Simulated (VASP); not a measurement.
# From VASP inputs to the unnamed code: BeSnP₂ (strained II-IV-V2 ordering on zincblende lattice)

INCAR

```
IBRION = -1
NBANDS = 21
NSW = 0
GGA = PE
LASPH = .TRUE.
LCHARG = .TRUE.
LREAL = .FALSE.
ISMEAR = -1
SIGMA = 0.02
ENCUT = 520
EDIFF = 1E-7
ISIF = 2
PREC = Accurate
NELM = 120
LWAVE = .FALSE.
LELF = .TRUE.
```

KPOINTS

```
KPOINTS created by Atomic Simulation Environment
0
Gamma
8 8 8
0 0 0
```

KPOINTS_OPT

```
special points
9
Reciprocal
0.0000000000 0.0000000000 0.0000000000 1
-0.5000000000 -0.5000000000 -0.5000000000 1
-0.5000000000 -0.1872765085 -0.8127234915 1
-0.1872765085 0.1872765085 -0.5000000000 1
0.0000000000 0.0000000000 -0.5000000000 1
0.0000000000 0.3436382543 -0.3436382543 1
-0.3436382543 0.0000000000 -0.6563617457 1
-0.5000000000 0.0000000000 -0.5000000000 1
0.0000000000 0.5000000000 0.5000000000 1
```

POSCAR

```
Be Sn P
 1.0000000000000000
     1.8229103849023853    1.0524578014152892    6.4386776407027240
    -1.8229103849023853    1.0524578014152892    6.4386776407027240
     0.0000000000000000   -2.1049156028805784    6.4386776406945510
 Be  Sn  P
   1   1   2
Cartesian
  1.8229103849023853  1.0524578014149497  6.5698080556801415
 -0.0000000000000000 -0.0000000000245145  9.4703999926134657
  0.0000000000000000 -0.0000000000181534  7.0129405925618684
  0.0000000000000001 -0.0000000000444932 17.1885866135222471
```

VASP ran with the recommended PBE PAW datasets (26 valence electrons in the cell).

Q: Translate these files to an unnamed-code input.

A: 

```yaml
crystal:
  lattice:
    - [1.8229103849, 1.0524578014, 6.4386776407]
    - [-1.8229103849, 1.0524578014, 6.4386776407]
    - [0.0, -2.1049156029, 6.4386776407]
  atoms:
    - { symbol: Be, position: [1.0067886825, 0.0067886825, 0.0067886825] }
    - { symbol: Sn, position: [0.4902870082, 0.4902870082, 0.4902870082] }
    - { symbol: P, position: [0.3630631932, 0.3630631932, 0.3630631932] }
    - { symbol: P, position: [0.889861116, 0.889861116, 0.889861116] }
kpoints:
  mp_grid: { grid: [8, 8, 8] }
  band_path:
    path:
      - [0.0, 0.0, 0.0]
      - [-0.5, -0.5, -0.5]
      - [-0.5, -0.1872765085, -0.8127234915]
      - [-0.1872765085, 0.1872765085, -0.5]
      - [0.0, 0.0, -0.5]
      - [0.0, 0.3436382543, -0.3436382543]
      - [-0.3436382543, 0.0, -0.6563617457]
      - [-0.5, 0.0, -0.5]
      - [0.0, 0.5, 0.5]
    npoints: 1
hamiltonian:
  xc: pbe
scf:
  occupations: { method: fermi_dirac, width: 0.02 }
  n_extra_bands: 5
output:
  forces: true
  stress: true
  eigenvalues: true
```

Other inputs would serve too.

```csv
,VASP,unnamed code
gap between bands v and c,0.04 eV,0.04 eV
least direct gap,0.78 eV,0.77 eV
pressure,8.1 GPa,8.2 GPa
largest force,0.34 eV/Å,0.37 eV/Å
```

Datasets and cutoffs are each program's own. VASP's cell holds 26 valence electrons and the unnamed code's 26. The unnamed code's stress includes a Pulay correction; VASP's doesn't.

The PBE single point behind this (4 atoms in its input) took 4.1 min (wall time) on one MPI rank of Intel Xeon Platinum 8488C. The command was `mpirun -np 1 vasp_std`. The host was shared, so the time is rough.
